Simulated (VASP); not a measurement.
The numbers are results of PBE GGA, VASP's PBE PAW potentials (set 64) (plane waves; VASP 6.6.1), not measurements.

Input for VASP

INCAR:
```
# general
SYSTEM   = ZnSe
PREC     = Accurate
ENCUT    = 400   # plane-wave cut-off (eV)
LREAL    = .FALSE.   # projection in real space or not
LASPH    = .TRUE.   # aspherical one-centre terms

# electronic loop
EDIFF    = 1E-8   # SCF stop (eV)
NELM     = 100   # most electronic steps
ALGO     = Normal
LMAXMIX  = 4

# smearing
ISMEAR   = 0   # Gaussian
SIGMA    = 0.01   # width (eV)

# functional
GGA      = PE   # PBE

# output
LWAVE    = .FALSE.
LCHARG   = .FALSE.

# other
LEPSILON = .TRUE.
```

**POSCAR**
```
ZnSe
1
    0.0000000000     2.8671467972     2.8671467972
    2.8671467972     0.0000000000     2.8671467972
    2.8671467972     2.8671467972     0.0000000000
Zn Se
1 1
Direct
  0.0000000000   0.0000000000   0.0000000000
  0.2500000000   0.2500000000   0.2500000000
```

File KPOINTS:
```
K-points
0
G
  8 8 8
0 0 0
```

POTCAR, in this order: Zn Se (PBE.64 set). Program: vasp_std.

Output

OUTCAR:
```


 HEAD OF MICROSCOPIC STATIC DIELECTRIC TENSOR (INDEPENDENT PARTICLE, excluding Hartree and local field effects)
 ------------------------------------------------------
           8.437150     0.000000    -0.000000
           0.000000     8.437150     0.000000
           0.000000     0.000000     8.437150
 ------------------------------------------------------

 MACROSCOPIC STATIC DIELECTRIC TENSOR (including local field effects in DFT)
 ------------------------------------------------------
           8.066856     0.000000     0.000000
          -0.000000     8.066856     0.000000
           0.000000    -0.000000     8.066856
 ------------------------------------------------------

 PIEZOELECTRIC TENSOR (including local field effects)  for field in x, y, z        (e  Angst)
          XX          YY          ZZ          XY          YZ          ZX
  --------------------------------------------------------------------------------
  x    -0.00000     0.00000     0.00000     0.00000    -2.16115    -0.00000
  y    -0.00000    -0.00000     0.00000     0.00000     0.00000    -2.16115
  z     0.00000     0.00000    -0.00000    -2.16115     0.00000     0.00000

 PIEZOELECTRIC TENSOR (including local field effects)  for field in x, y, z        (C/m^2)
          XX          YY          ZZ          XY          YZ          ZX
  --------------------------------------------------------------------------------
  x    -0.00000     0.00000     0.00000     0.00000    -0.73454    -0.00000
  y    -0.00000    -0.00000     0.00000     0.00000     0.00000    -0.73454
  z     0.00000     0.00000    -0.00000    -0.73454     0.00000     0.00000

 BORN EFFECTIVE CHARGES (including local field effects) (in |e|, cummulative output)
 ---------------------------------------------------------------------------------
 ion    1
    1     2.14447     0.00000     0.00000
    2    -0.00000     2.14447    -0.00000
    3     0.00000     0.00000     2.14447
 ion    2
    1    -2.14447     0.00000     0.00000
    2     0.00000    -2.14447     0.00000
    3    -0.00000     0.00000    -2.14447
```
(Selected blocks of OUTCAR.)

The dielectric response may not be converged in the k-mesh; for small gaps it tends to come out too large.

The compound is ZnSe in the zinc blende structure. It was relaxed first.
